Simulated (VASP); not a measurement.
# Nb in VASP: notebook

Runs on Nb. Level: PBE. Tasks: single point.

Program: VASP 6.6.1. These are calculated values, not measurements. Logs are shortened: lines on timing, memory, paths and dates and some standing lists are left out, and cuts for length are marked.

## 1. The structure

The cell holds a slab with vacuum, 1 atom: a = 2.755 Å, b = 2.755 Å, c = 14.000 Å, α = 90.00°, β = 90.00°, γ = 120.00°.

The cell was built by a generator and needn't be a form met in nature.

## 2. Single point, PBE

File INCAR:

```
PREC = Accurate
ENCUT = 520
EDIFF = 1E-7
ISMEAR = -1
SIGMA = 0.1
LREAL = F
LASPH = T
NELM = 100
ALGO = Normal
ISIF = 2
LWAVE = F
LCHARG = F
GGA = PE
NBANDS = 12
```

File KPOINTS:

```
Automatic mesh
0
Gamma
  8 8 1
```

File POSCAR:

```
Nb
1.0
    2.7549763000      0.0000000000      0.0000000000
   -1.3774881500      2.3858796800      0.0000000000
    0.0000000000      0.0000000000     14.0000000000
Nb
1
Direct
    0.0000000000      0.0000000000      0.5000000000
```

Potentials or basis: VASP PAW PBE potentials, release 64 (Nb_sv).

Command:

```
> cat potpaw_PBE.64/Nb_sv/POTCAR > POTCAR
> mpirun -np 1 vasp_std > vasp.out
```

OUTCAR:

```text
PREC = Accurate
   ENCUT = 520
   EDIFF = 1E-7
   ISMEAR = -1
   LREAL = F
   LASPH = T
   NELM = 100
   ISIF = 2
   GGA = PE

 ion  position               nearest neighbor table
   1  0.000  0.000  0.500-

  LATTYP: Found a hexagonal cell.
 ALAT       =     2.7549763000
 C/A-ratio  =     5.0817134071

  Lattice vectors:

 A1 = (   2.7549763000,   0.0000000000,   0.0000000000)
 A2 = (  -1.3774881500,   2.3858796800,   0.0000000000)
 A3 = (   0.0000000000,   0.0000000000,  14.0000000000)

Analysis of symmetry for initial positions (statically):
=====================================================================
 Subroutine PRICEL returns:
 Original cell was already a primitive cell.

 Routine SETGRP: Setting up the symmetry group for a
 hexagonal supercell.

 Subroutine GETGRP returns: Found 24 space group operations
 (whereof 24 operations were pure point group operations)
 out of a pool of 24 trial point group operations.

The static configuration has the point symmetry D_6h.

Analysis of symmetry for dynamics (positions and initial velocities):
=====================================================================
 Subroutine PRICEL returns:
 Original cell was already a primitive cell.

 Routine SETGRP: Setting up the symmetry group for a
 hexagonal supercell.

 Subroutine GETGRP returns: Found 24 space group operations
 (whereof 24 operations were pure point group operations)
 out of a pool of 24 trial point group operations.

The dynamic configuration has the point symmetry D_6h.

 Subroutine INISYM returns: Found 24 space group operations
 (whereof 24 operations are pure point group operations),
 and found     1 'primitive' translations

----------------------------------------------------------------------------------------

                                     Primitive cell

  volume of cell :      92.0226

  direct lattice vectors                    reciprocal lattice vectors
     2.754976300  0.000000000  0.000000000     0.362979529  0.209566310  0.000000000
    -1.377488150  2.385879680  0.000000000     0.000000000  0.419132619  0.000000000
     0.000000000  0.000000000 14.000000000     0.000000000  0.000000000  0.071428571

  length of vectors
     2.754976300  2.754976488 14.000000000     0.419132648  0.419132619  0.071428571

  position of ions in fractional coordinates (direct lattice)
     0.000000000  0.000000000  0.500000000

  ion indices of the primitive-cell ions
   primitive index   ion index
                 1           1

----------------------------------------------------------------------------------------

 KPOINTS: Automatic mesh

Automatic generation of k-mesh.
 Grid dimensions read from file:
 generate k-points for:    8    8    1

 Generating k-lattice:

  Cartesian coordinates                     Fractional coordinates (reciprocal lattice)
     0.045372441  0.026195789  0.000000000     0.125000000  0.000000000  0.000000000
     0.000000000  0.052391577  0.000000000     0.000000000  0.125000000  0.000000000
     0.000000000  0.000000000  0.071428571     0.000000000  0.000000000  1.000000000

  Length of vectors
     0.052391581  0.052391577  0.071428571

  Shift w.r.t. Gamma in fractional coordinates (k-lattice)
     0.000000000  0.000000000  0.000000000

 Subroutine IBZKPT returns following result:
 ===========================================

 Found     10 irreducible k-points:

 Following reciprocal coordinates:
            Coordinates               Weight
  0.000000  0.000000  0.000000      1.000000
  0.125000  0.000000  0.000000      6.000000
  0.250000  0.000000  0.000000      6.000000
  0.375000 -0.000000  0.000000      6.000000
  0.500000  0.000000  0.000000      3.000000
  0.125000  0.125000  0.000000      6.000000
  0.250000  0.125000  0.000000     12.000000
  0.375000  0.125000  0.000000     12.000000
  0.250000  0.250000  0.000000      6.000000
  0.375000  0.250000  0.000000      6.000000
   k-points           NKPTS =     10   k-points in BZ     NKDIM =     10   number of bands    NBANDS=     12
   number of dos      NEDOS =    301   number of ions     NIONS =      1
   total plane-waves  NPLWV =  43200
   dimension x,y,z NGX =    20 NGY =   20 NGZ =  108
   dimension x,y,z NGXF=    40 NGYF=   40 NGZF=  216
   ions per type =               1
   NGX,Y,Z   is equivalent  to a cutoff of  12.07, 12.07, 12.82 a.u.
   NGXF,Y,Z  is equivalent  to a cutoff of  24.14, 24.14, 25.65 a.u.
 SYSTEM =  unknown system
   PREC   = accura    normal or accurate (medium, high low for compatibility)
   ISTART =      0    job   : 0-new  1-cont  2-samecut
   ICHARG =      2    charge: 1-file 2-atom 10-const
   ISPIN  =      1    spin polarized calculation?
   LNONCOLLINEAR =      F non collinear calculations
   LSORBIT =      F    spin-orbit coupling
   LASPH  =      T    aspherical Exc in radial PAW
   ENCUT  =  520.0 eV  38.22 Ry    6.18 a.u.   5.12  5.12 26.03*2*pi/ulx,y,z
   NELM   =    100;   NELMIN=  2; NELMDL= -5     # of ELM steps
   EDIFF  = 0.1E-06   stopping-criterion for ELM
   LREAL  =      F    real-space projection
   EDIFFG = 0.1E-05   stopping-criterion for IOM
   NSW    =      0    number of steps for IOM
   IBRION =     -1    ionic relax: 0-MD 1-quasi-New 2-CG
   NFREE  =      0    steps in history (QN), initial steepest desc. (CG)
   ISIF   =      2    stress and relaxation
   ISYM   =      2    0-nonsym 1-usesym 2-fastsym
   POTIM  = 0.5000    time-step for ionic-motion
   TEBEG  =    0.0;   TEEND  =   0.0 temperature during run
   PSTRESS=    0.0 pullay stress
   NELECT =      13.0000    total number of electrons
   NUPDOWN=      -1.0000    fix difference up-down
   EMIN   =  10.00;   EMAX   =-10.00  energy-range for DOS
   EFERMI =   0.00;   METHOD = LEGACY
   ISMEAR =    -1;   SIGMA  =   0.10  broadening in eV -4-tet -1-fermi 0-gaus
   EFERMI_NEDOS =   21; number of points for ismear=-14 and -15
   IALGO  =     38    algorithm
   IMIX   =      4    mixing-type and parameters
     AMIX     =   0.40;   BMIX     =  1.00
     AMIX_MAG =   1.60;   BMIX_MAG =  1.00
  volume/ion in A,a.u.               =      92.02       621.00
  Fermi-wavevector in a.u.,A,eV,Ry     =   0.852624  1.611227  9.891007  0.726969
  Thomas-Fermi vector in A             =   1.968941
   LORBIT       =      0    0 simple, 1 ext, 2 COOP (PROOUT), +10 PAW based schemes
   GGA     = PE    functional components
   LHFCALC =     F    Hartree Fock is set to
   AEXX    =    0.0000 exact exchange contribution
   IVDW    =     0    specifies the selected vdW correction
   LEPSILON=     F    determine dielectric tensor
   LRPA    =     F    only Hartree local field effects (RPA)
 non-spin polarized calculation
  energy-cutoff  :      520.00
  volume of cell :       92.02
 maximum number of plane-waves:      2501
   NGX = 11   NGY = 11   NGZ = 53

 number of electron      13.0000000 magnetization

 Free energy of the ion-electron system (eV)
  ---------------------------------------------------
  ext. energy  EPLUGINS =         0.00000000
  ---------------------------------------------------
  free energy    TOTEN  =        -8.07045012 eV

  energy without entropy =       -7.99905041  energy(sigma->0) =       -8.03475027

 E-fermi :  -1.5018     XC(G=0):  -3.8058

 val. band max:       -1.5415570744   @ k =   0.1250   0.0000   0.0000
 cond. band min:      -1.4011219789   @ k =   0.2500   0.2500   0.0000
 fundamental gap:      0.1404350955
 Fermi energy:        -1.5017663086

 k-point     1 :       0.0000    0.0000    0.0000
  band No.  band energies     occupation
      1     -56.4613      2.00000
      2     -32.6493      2.00000
      3     -31.4461      2.00000
      4     -31.4461      2.00000
      5      -5.9967      2.00000
      6      -2.7069      1.99999
      7      -1.0048      0.01380
      8      -1.0048      0.01380
      9      -0.9473      0.00779
     10       2.3571      0.00000
     11       2.3571      0.00000
     12       2.8950      0.00000

 k-point     2 :       0.1250    0.0000    0.0000
  band No.  band energies     occupation
      1     -56.4168      2.00000
      2     -32.6079      2.00000
      3     -31.7265      2.00000
      4     -31.5082      2.00000
      5      -5.3012      2.00000
      6      -2.3997      1.99975
      7      -1.5416      1.19637
      8      -1.3124      0.26176
      9      -0.4022      0.00003
     10       2.1582      0.00000
     11       2.1598      0.00000
     12       3.2916      0.00000

 k-point     3 :       0.2500    0.0000    0.0000
  band No.  band energies     occupation
      1     -56.3075      2.00000
      2     -32.5067      2.00000
      3     -32.3722      2.00000
      4     -31.6551      2.00000
      5      -4.3030      2.00000
      6      -2.3037      1.99934
      7      -1.8922      1.96047
      8      -1.2222      0.11510
      9       1.2736      0.00000
     10       1.7184      0.00000
     11       2.7835      0.00000
     12       4.4737      0.00000
[... 76 lines left out ...]
 k-point     9 :       0.2500    0.2500    0.0000
  band No.  band energies     occupation
      1     -56.1490      2.00000
      2     -32.9007      2.00000
      3     -32.3607      2.00000
      4     -32.2278      2.00000
      5      -2.8801      2.00000
      6      -2.8153      2.00000
      7      -1.4011      0.53535
      8      -0.4989      0.00009
      9       0.0602      0.00000
     10       5.5904      0.00000
     11       5.7910      0.00000
     12       7.8598      0.00000

 k-point    10 :       0.3750    0.2500    0.0000
  band No.  band energies     occupation
      1     -56.1156      2.00000
      2     -32.9160      2.00000
      3     -32.4419      2.00000
      4     -32.3301      2.00000
      5      -2.7364      1.99999
      6      -2.7113      1.99999
      7      -1.2530      0.15348
      8      -0.6324      0.00034
      9       0.4930      0.00000
     10       6.8745      0.00000
     11       7.6489      0.00000
     12       8.0345      0.00000

------------------------ aborting loop because EDIFF is reached ----------------------------------------

  FORCE on cell =-STRESS in cart. coord.  units (eV):
  Direction    XX          YY          ZZ          XY          YZ          ZX
  --------------------------------------------------------------------------------------
  -------------------------------------------------------------------------------------
  Total       -0.8586071     -0.8586073     -0.0125856      0.0000000     -0.0000000      0.0000000
  in kB      -14.9489475    -14.9489502     -0.2191246      0.0000000     -0.0000000      0.0000000
  external PRESSURE =     -10.0390074 kB  Pullay stress =       0.0000000 kB

 VOLUME and BASIS-vectors are now :
 -----------------------------------------------------------------------------
  energy-cutoff  :      520.00
  volume of cell :       92.02
      direct lattice vectors                 reciprocal lattice vectors
     2.754976300  0.000000000  0.000000000     0.362979529  0.209566310  0.000000000
    -1.377488150  2.385879680  0.000000000     0.000000000  0.419132619  0.000000000
     0.000000000  0.000000000 14.000000000     0.000000000  0.000000000  0.071428571

 POSITION                                       TOTAL-FORCE (eV/Angst)
 -----------------------------------------------------------------------------------
      0.00000      0.00000      7.00000         0.000000      0.000000      0.000000
 -----------------------------------------------------------------------------------
    total drift:                               -0.000000      0.000000      0.000000

  FREE ENERGIE OF THE ION-ELECTRON SYSTEM (eV)
  ---------------------------------------------------
  free  energy   TOTEN  =        -8.0704501191 eV

  energy  without entropy=       -7.9990504117  energy(sigma->0) =       -8.03475027
```

Run time: 18 s. Hardware: 1 thread of Intel Xeon Platinum 8488C (Sapphire Rapids), shared host; peak memory 0.19 GiB.

Results:

- Free energy: -8.0705 eV
- Band gap on the k mesh: none (metal or under the smearing width)

Levels at points of the mesh, in eV from the Fermi level:
```csv
k point,band 2,band 3,band 4,band 5,band 6,band 7,band 8,band 9,band 10,band 11
"(0.00, 0.00, 0.00)",-31.15,-29.94,-29.94,-4.49,-1.21,0.50,0.50,0.55,3.86,3.86
"(0.50, 0.00, 0.00)",-31.72,-30.86,-30.35,-3.57,-2.07,1.72,2.66,3.82,6.30,7.02
```

## 3. Single point, PBE, collinear spin, typed start

This run uses another cell than the first one, of 96.11 Å³/atom, 1.044 times its volume.

File INCAR:

```
ALGO = Normal
EDIFF = 1E-6
ENCUT = 520
GGA = PE
ISIF = 2
ISMEAR = -1
ISPIN = 2
LASPH = True
LCHARG = True
LELF = True
LMAXMIX = 4
LORBIT = 11
LREAL = False
LVHAR = True
LWAVE = False
MAGMOM = 1
NBANDS = 16
NELM = 150
PREC = Accurate
SIGMA = 0.1
```

File KPOINTS:

```
k-points
0
Gamma
  8 8 1
```

File POSCAR:

```
Nb
1.0
    2.8155324600      0.0000000000      0.0000000000
   -1.4077662300      2.4383228600      0.0000000000
    0.0000000000      0.0000000000     14.0000000000
Nb
1
Direct
    0.0000000000      0.0000000000      0.5000000000
```

Potentials or basis: VASP PAW PBE potentials, release 64 (Nb_sv).

Command:

```
> cat potpaw_PBE.64/Nb_sv/POTCAR > POTCAR
> mpirun -np 1 vasp_std > vasp.out
```

Wall time 73 s (1 thread of Intel Xeon Platinum 8488C (Sapphire Rapids), shared host); peak memory 0.27 GiB.

The run converged. Its results:

```yaml
Free_energy: -8.0133 eV
Band_gap_on_the_k_mesh: none (metal or under the smearing width)
Net_moment: 0.00 μB per cell
Valence_electrons_inside_the_program's_atomic_spheres: Nb 10.68
```

Levels at points of the mesh, in eV from the Fermi level:
Spin up:
| k point | band 4 | band 5 | band 6 | band 7 | band 8 | band 9 |
| --- | --- | --- | --- | --- | --- | --- |
| (0.00, 0.00, 0.00) | -30.10 | -4.39 | -1.03 | 0.55 | 0.55 | 0.61 |
| (0.50, 0.00, 0.00) | -30.44 | -3.26 | -1.84 | 1.62 | 2.50 | 3.51 |
Spin down:
| k point | band 2 | band 3 | band 4 | band 5 | band 6 | band 7 | band 8 | band 9 | band 10 | band 11 |
| --- | --- | --- | --- | --- | --- | --- | --- | --- | --- | --- |
| (0.00, 0.00, 0.00) | -31.17 | -30.10 | -30.10 | -4.38 | -1.03 | 0.55 | 0.55 | 0.61 | 3.58 | 3.58 |
| (0.50, 0.00, 0.00) | -31.57 | -30.94 | -30.44 | -3.26 | -1.84 | 1.62 | 2.50 | 3.51 | 5.85 | 6.83 |

(Part 1 of 2 ends here.)
